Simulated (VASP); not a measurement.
Calculation: vdW-DF2, VASP's PBE PAW potentials (set 64) (plane waves; VASP).

VASP ran on this input.

### INCAR
```
# general
SYSTEM   = Cs
PREC     = Accurate
ENCUT    = 520
LREAL    = .FALSE.
LASPH    = .TRUE.

# electronic loop
EDIFF    = 1E-7
NELM     = 100
ALGO     = Normal
LMAXMIX  = 4

# smearing
ISMEAR   = 1
SIGMA    = 0.1

# functional
GGA      = ML
LUSE_VDW = .TRUE.
AGGAC    = 0.0
ZAB_VDW  = -1.8867

# ions
ISIF     = 2

# output
LWAVE    = .FALSE.
LCHARG   = .FALSE.
```

### KPOINTS
```
Automatic mesh
0
Gamma
9 9 9
0 0 0
```

**POSCAR**
```
Cs
1
   -3.0499488588     3.0499488588     3.0499488588
    3.0499488588    -3.0499488588     3.0499488588
    3.0499488588     3.0499488588    -3.0499488588
Cs
1
Direct
  0.0000000000   0.0000000000   0.0000000000
```

POTCAR, in this order: Cs_sv (PBE.64 set). Program: vasp_std.

Output

OUTCAR:
```
 ion  position               nearest neighbor table
   1  0.000  0.000  0.000-
  LATTYP: Found a body centered cubic cell.
 ALAT       =     6.0998977176
 Subroutine PRICEL returns:
 Original cell was already a primitive cell.
 Subroutine GETGRP returns: Found 48 space group operations
The static configuration has the point symmetry O_h .
The dynamic configuration has the point symmetry O_h .
 Subroutine INISYM returns: Found 48 space group operations
 Subroutine IBZKPT returns following result:
 Found     35 irreducible k-points:

 Following reciprocal coordinates:
            Coordinates               Weight
  0.000000  0.000000  0.000000      1.000000
  0.111111  0.000000  0.000000     12.000000
  0.222222  0.000000  0.000000     12.000000
  0.333333  0.000000  0.000000     12.000000
  0.444444  0.000000  0.000000     12.000000
  0.111111  0.111111  0.000000     24.000000
  0.222222  0.111111 -0.000000     48.000000
  0.333333  0.111111  0.000000     48.000000
  0.444444  0.111111 -0.000000     24.000000
  0.222222  0.222222  0.000000     24.000000
  0.333333  0.222222  0.000000     48.000000
  0.333333  0.333333  0.000000      8.000000
  0.111111  0.111111  0.111111      8.000000
  0.222222  0.111111  0.111111     24.000000
  0.333333  0.111111  0.111111     24.000000
 -0.111111  0.111111  0.111111      6.000000
  0.222222  0.222222  0.111111     24.000000
  0.333333  0.222222  0.111111     24.000000
 -0.222222  0.222222  0.111111     24.000000
 -0.333333  0.333333  0.111111     24.000000
 -0.222222  0.333333  0.111111     24.000000
 -0.444444  0.444444  0.111111     24.000000
 -0.333333  0.444444  0.111111     48.000000
 -0.444444 -0.444444  0.111111     24.000000
 -0.333333 -0.444444  0.111111     24.000000
...
```

**OSZICAR**
```
       N       E                     dE             d eps       ncg     rms          rms(c)
DAV:   1     0.578806339855E+02    0.57881E+02   -0.29377E+03   560   0.775E+02
DAV:   2     0.688406879375E+01   -0.50997E+02   -0.50463E+02   736   0.125E+02
DAV:   3     0.187476379716E+01   -0.50093E+01   -0.50041E+01   576   0.482E+01
DAV:   4     0.180660128456E+01   -0.68163E-01   -0.68140E-01  1080   0.683E+00
DAV:   5     0.180658857546E+01   -0.12709E-04   -0.12709E-04   696   0.821E-02    0.337E-01
DAV:   6     0.181162451912E+01    0.50359E-02   -0.68908E-03   952   0.538E-01    0.191E-01
DAV:   7     0.181350250285E+01    0.18780E-02   -0.71318E-03   696   0.565E-01    0.568E-02
DAV:   8     0.181351284765E+01    0.10345E-04   -0.32760E-04   864   0.140E-01    0.970E-03
DAV:   9     0.181349039038E+01   -0.22457E-04   -0.40248E-05   856   0.378E-02    0.451E-03
DAV:  10     0.181347721562E+01   -0.13175E-04   -0.43237E-05   720   0.396E-02    0.172E-03
DAV:  11     0.181347337340E+01   -0.38422E-05   -0.21149E-05   712   0.290E-02    0.279E-04
DAV:  12     0.181347304552E+01   -0.32788E-06   -0.13742E-06   880   0.753E-03    0.141E-04
DAV:  13     0.181347298945E+01   -0.56078E-07   -0.25565E-07   736   0.398E-03
   1 F= 0.18134730E+01 E0= 0.18139659E+01  d E =-.147884E-02
```

File OUTCAR:
```
------------------------ aborting loop because EDIFF is reached ----------------------------------------
  FORCE on cell =-STRESS in cart. coord.  units (eV):
  Direction    XX          YY          ZZ          XY          YZ          ZX
  --------------------------------------------------------------------------------------
  Total       -0.0793499     -0.0793499     -0.0793499     -0.0000000      0.0000000      0.0000000
  in kB       -1.1202619     -1.1202619     -1.1202619     -0.0000000      0.0000000      0.0000000
  external PRESSURE =      -1.1202619 kB  Pullay stress =       0.0000000 kB
  volume of cell :      113.48
      direct lattice vectors                 reciprocal lattice vectors
    -3.049948859  3.049948859  3.049948859     0.000000000  0.163937175  0.163937175
     3.049948859 -3.049948859  3.049948859     0.163937175  0.000000000  0.163937175
     3.049948859  3.049948859 -3.049948859     0.163937175  0.163937175  0.000000000
 POSITION                                       TOTAL-FORCE (eV/Angst)
 -----------------------------------------------------------------------------------
      0.00000      0.00000      0.00000        -0.000000     -0.000000     -0.000000
 -----------------------------------------------------------------------------------
    total drift:                               -0.000000      0.000000     -0.000000
  FREE ENERGIE OF THE ION-ELECTRON SYSTEM (eV)
  ---------------------------------------------------
  free  energy   TOTEN  =         1.8134729894 eV

  energy  without entropy=        1.8149518271  energy(sigma->0) =        1.81396594
```
(Selected blocks of OUTCAR.)

OUTCAR:
```
 val. band max:        0.2906324822   @ k =   0.4444   0.0000   0.0000

 cond. band min:       0.4076817113   @ k =  -0.3333   0.4444   0.1111


 Fermi energy:         0.4063968068

 k-point     1 :       0.0000    0.0000    0.0000
  band No.  band energies     occupation
      1     -23.4550      2.00000
      2     -10.1916      2.00000
      3     -10.1916      2.00000
      4     -10.1916      2.00000
      5      -1.2930      2.00000
      6       2.6913      0.00000
      7       2.6913      0.00000
      8       2.6913      0.00000

 k-point     2 :       0.1111    0.0000    0.0000
  band No.  band energies     occupation
      1     -23.4541      2.00000
      2     -10.2099      2.00000
      3     -10.1976      2.00000
      4     -10.1916      2.00000
      5      -1.1524      2.00000
      6       2.5670      0.00000
      7       2.5886      0.00000
      8       2.8302      0.00000

 k-point     3 :       0.2222    0.0000    0.0000
  band No.  band energies     occupation
      1     -23.4519      2.00000
      2     -10.2554      2.00000
      3     -10.2126      2.00000
      4     -10.1917      2.00000
      5      -0.7577      2.00000
      6       2.1993     -0.00000
      7       2.3068     -0.00000
      8       3.2383      0.00000

 k-point     4 :       0.3333    0.0000    0.0000
  band No.  band energies     occupation
      1     -23.4494      2.00000
      2     -10.3058      2.00000
      3     -10.2296      2.00000
      4     -10.1917      2.00000
      5      -0.2017      2.00000
      6       1.7726     -0.00000
      7       2.0697     -0.00000
      8       3.4766      0.00000

 k-point     5 :       0.4444    0.0000    0.0000
  band No.  band energies     occupation
      1     -23.4478      2.00000
      2     -10.3379      2.00000
      3     -10.2405      2.00000
      4     -10.1918      2.00000
      5       0.2906      2.06940
      6       1.5065     -0.00000
      7       1.9368     -0.00000
...
```

Unless said otherwise, spin-orbit coupling is left out, though it shifts the bands of the heavy elements here.

The compound is Cs in the bcc structure. This cell is one point of a volume scan, at 1.06 of the reference volume.
